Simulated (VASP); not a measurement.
Calculation: LDA (Ceperley-Alder, Perdew-Zunger) with spin-orbit coupling, VASP's LDA PAW potentials (set 64) (plane waves; VASP 6.6.1).

A VASP calculation is set up with these files.

### POSCAR
```
Fe3Ge2
1
    3.8875119274     0.0000000000    -0.0000000000
   -1.9437559637     3.3666844796     0.0000000000
    0.0000000000     0.0000000000     4.7611341504
Fe Ge
3 2
Direct
  0.0000000000   0.0000000000   0.7460356043
  0.0000000000   0.0000000000   0.2539643957
  0.6666670000   0.3333330000   1.0000000000
  0.6666670000   0.3333330000   0.5000000000
  0.3333330000   0.6666670000   1.0000000000
```

File KPOINTS:
```
K-points
0
G
8 8 6
```

### KPOINTS_OPT
```
k-points along high-symmetry lines
5
Line-mode
Reciprocal
  0.000000   0.000000   0.000000 ! GAMMA
  0.500000   0.000000   0.000000 ! M

  0.500000   0.000000   0.000000 ! M
  0.333333   0.333333   0.000000 ! K

  0.333333   0.333333   0.000000 ! K
  0.000000   0.000000   0.000000 ! GAMMA

  0.000000   0.000000   0.000000 ! GAMMA
  0.000000   0.000000   0.500000 ! A

  0.000000   0.000000   0.500000 ! A
  0.500000   0.000000   0.500000 ! L

  0.500000   0.000000   0.500000 ! L
  0.333333   0.333333   0.500000 ! H

  0.333333   0.333333   0.500000 ! H
  0.000000   0.000000   0.500000 ! A

  0.500000   0.000000   0.500000 ! L
  0.500000   0.000000   0.000000 ! M

  0.333333   0.333333   0.500000 ! H
  0.333333   0.333333   0.000000 ! K
```

**INCAR**
```
ALGO=Normal
EDIFF=1E-6
ENCUT=400
GGA_COMPAT=.FALSE.
ISMEAR=0
LASPH=.TRUE.
LCHARG=.FALSE.
LMAXMIX=4
LORBIT=11
LREAL=.FALSE.
LSORBIT=.TRUE.
LWAVE=.FALSE.
NELM=100
PREC=Accurate
SIGMA=0.05
SYSTEM=Fe3Ge2
```

POTCAR, in this order: Fe Ge_d (LDA.64 set). Program: vasp_ncl. The INCAR's line for the spin-polarised start is left out here.

Output of the run:

OSZICAR:
```
       N       E                     dE             d eps       ncg     rms          rms(c)
DAV:   1     0.556838850241E+03    0.55684E+03   -0.17589E+04 13052   0.340E+03
DAV:   2     0.821075995790E+02   -0.47473E+03   -0.45593E+03 11616   0.852E+02
DAV:   3    -0.325971817667E+02   -0.11470E+03   -0.10654E+03 11624   0.273E+02
DAV:   4    -0.427682870849E+02   -0.10171E+02   -0.99087E+01 14412   0.947E+01
DAV:   5    -0.430796077644E+02   -0.31132E+00   -0.30977E+00 13890   0.186E+01    0.230E+01
DAV:   6    -0.541389270992E+02   -0.11059E+02   -0.73625E+01 15308   0.115E+02    0.501E+01
DAV:   7    -0.429777315012E+02    0.11161E+02   -0.64485E+01 15126   0.100E+02    0.219E+01
DAV:   8    -0.387843746780E+02    0.41934E+01   -0.14900E+01 14776   0.654E+01    0.500E+00
DAV:   9    -0.389875022299E+02   -0.20313E+00   -0.29614E+00 13338   0.178E+01    0.384E+00
DAV:  10    -0.389327016911E+02    0.54801E-01   -0.33281E-01 15386   0.781E+00    0.194E+00
DAV:  11    -0.389422053265E+02   -0.95036E-02   -0.72757E-02 14386   0.257E+00    0.792E-01
DAV:  12    -0.389451610198E+02   -0.29557E-02   -0.28745E-02 16514   0.145E+00    0.484E-01
DAV:  13    -0.389462812053E+02   -0.11202E-02   -0.41913E-03 15358   0.946E-01    0.298E-01
DAV:  14    -0.389467910970E+02   -0.50989E-03   -0.22444E-03 16592   0.673E-01    0.170E-01
DAV:  15    -0.389468785455E+02   -0.87449E-04   -0.67002E-04 15682   0.289E-01    0.654E-02
DAV:  16    -0.389468854194E+02   -0.68738E-05   -0.10716E-04 12224   0.108E-01    0.354E-02
DAV:  17    -0.389468849121E+02    0.50724E-06   -0.87688E-06 13914   0.404E-02
   1 F= -.38946885E+02 E0= -.38943191E+02  d E =-.738735E-02  mag=     0.0000     0.0000     4.4353
       N       E                     dE             ncg
```

OUTCAR:
```
------------------------ aborting loop because EDIFF is reached ----------------------------------------
  FORCE on cell =-STRESS in cart. coord.  units (eV):
  Direction    XX          YY          ZZ          XY          YZ          ZX
  --------------------------------------------------------------------------------------
  Total        0.0145094      0.0145094     -0.0385952     -0.0000001     -0.0000000      0.0000000
  in kB        0.3730583      0.3730584     -0.9923364     -0.0000019     -0.0000000      0.0000000
  external PRESSURE =      -0.0820732 kB  Pullay stress =       0.0000000 kB
  volume of cell :       62.31
      direct lattice vectors                 reciprocal lattice vectors
     3.887511927  0.000000000  0.000000000     0.257233937  0.148514066  0.000000000
    -1.943755964  3.366684480  0.000000000     0.000000000  0.297028131  0.000000000
     0.000000000  0.000000000  4.761134150     0.000000000  0.000000000  0.210033989
 POSITION                                       TOTAL-FORCE (eV/Angst)
 -----------------------------------------------------------------------------------
      0.00000      0.00000      3.55198        -0.000000      0.000000      0.005152
      0.00000      0.00000      1.20916        -0.000000      0.000000     -0.005152
      1.94376      1.12223      0.00000         0.000000     -0.000000      0.000000
      1.94376      1.12223      2.38057        -0.000000      0.000000      0.000000
     -0.00000      2.24446      0.00000        -0.000000     -0.000000      0.000000
 -----------------------------------------------------------------------------------
    total drift:                               -0.000276      0.000163      0.000000
  FREE ENERGIE OF THE ION-ELECTRON SYSTEM (eV)
  ---------------------------------------------------
  free  energy   TOTEN  =       -38.9468849121 eV

  energy  without entropy=      -38.9394975663  energy(sigma->0) =      -38.94319124

 total charge

# of ion       s       p       d       tot
------------------------------------------
    1        0.449   0.552   6.395   7.395
    2        0.449   0.552   6.395   7.395
    3        0.492   0.685   6.620   7.798
    4        1.112   1.281  10.095  12.487
    5        1.141   1.378  10.138  12.657
--------------------------------------------------
tot          3.643   4.446  39.643  47.732

 magnetization (x)

# of ion       s       p       d       tot
------------------------------------------
    1        0.000   0.000   0.000   0.000
    2        0.000  -0.000  -0.000  -0.000
    3        0.000   0.000   0.000   0.000
    4        0.000  -0.000   0.000  -0.000
    5       -0.000  -0.000  -0.000  -0.000
--------------------------------------------------
tot         -0.000  -0.000   0.000   0.000

 magnetization (y)

# of ion       s       p       d       tot
------------------------------------------
    1       -0.000  -0.000   0.000   0.000
    2        0.000  -0.000  -0.000  -0.000
    3        0.000   0.000  -0.000  -0.000
    4       -0.000   0.000  -0.000  -0.000
    5       -0.000   0.000   0.000   0.000
--------------------------------------------------
tot         -0.000   0.000  -0.000  -0.000

 magnetization (z)

# of ion       s       p       d       tot
------------------------------------------
    1        0.002   0.007   1.735   1.743
    2        0.002   0.007   1.735   1.743
    3       -0.000  -0.011   1.054   1.042
    4       -0.008  -0.078   0.002  -0.084
    5       -0.001  -0.064   0.013  -0.052
--------------------------------------------------
tot         -0.006  -0.140   4.539   4.392

 Ion:    1  E_soc:     -0.0128616

 Ion:    2  E_soc:     -0.0128616

 Ion:    3  E_soc:     -0.0131967

 Ion:    4  E_soc:     -0.0186467

 Ion:    5  E_soc:     -0.0190471
```
(Selected blocks of OUTCAR.)

**OUTCAR**
```
 val. band max:        7.4883956305   @ k =   0.2500   0.2500   0.3333

 cond. band min:       7.4976878947   @ k =   0.1250   0.1250   0.5000


 Fermi energy:         7.4900766022

 k-point     1 :       0.0000    0.0000    0.0000
  band No.  band energies     occupation
      1     -17.5305      1.00000
      2     -17.5305      1.00000
      3     -17.4724      1.00000
      4     -17.4715      1.00000
      5     -17.2639      1.00000
      6     -17.2617      1.00000
      7     -17.2540      1.00000
      8     -17.2461      1.00000
      9     -16.9544      1.00000
     10     -16.9529      1.00000
     11     -16.9239      1.00000
     12     -16.9202      1.00000
     13     -16.8803      1.00000
     14     -16.8799      1.00000
     15     -16.6851      1.00000
     16     -16.6851      1.00000
     17     -16.6726      1.00000
     18     -16.6693      1.00000
     19     -16.6646      1.00000
     20     -16.6602      1.00000
     21      -5.1350      1.00000
     22      -5.0641      1.00000
     23      -0.4962      1.00000
     24      -0.4166      1.00000
     25       1.8518      1.00000
     26       2.0648      1.00000
     27       2.3583      1.00000
     28       2.3889      1.00000
     29       3.0506      1.00000
     30       3.0980      1.00000
     31       3.8022      1.00000
     32       4.2291      1.00000
     33       4.2536      1.00000
     34       4.3380      1.00000
     35       4.3619      1.00000
     36       4.7884      1.00000
     37       5.2389      1.00000
     38       5.2480      1.00000
     39       5.3136      1.00000
     40       5.3382      1.00000
     41       5.3539      1.00000
     42       5.4009      1.00000
     43       6.3447      1.00000
     44       6.3587      1.00000
     45       6.3733      1.00000
     46       6.4136      1.00000
     47       6.9808      1.00000
     48       7.1479      1.00000
     49       7.1561      1.00000
     50       7.8472      0.00000
     51       7.9687      0.00000
...
```

The run starts ferromagnetic, with the iron moments along z. The result is a metal: the "val. band max" and "cond. band min" in the output are only the mesh's levels next to the Fermi energy, not the edges of a gap.

The structure comes from a computed database's Fe3Ge2 entry (P-6m2); how it stands against other phases isn't given here. It was relaxed first, which changed the volume by -9 %.
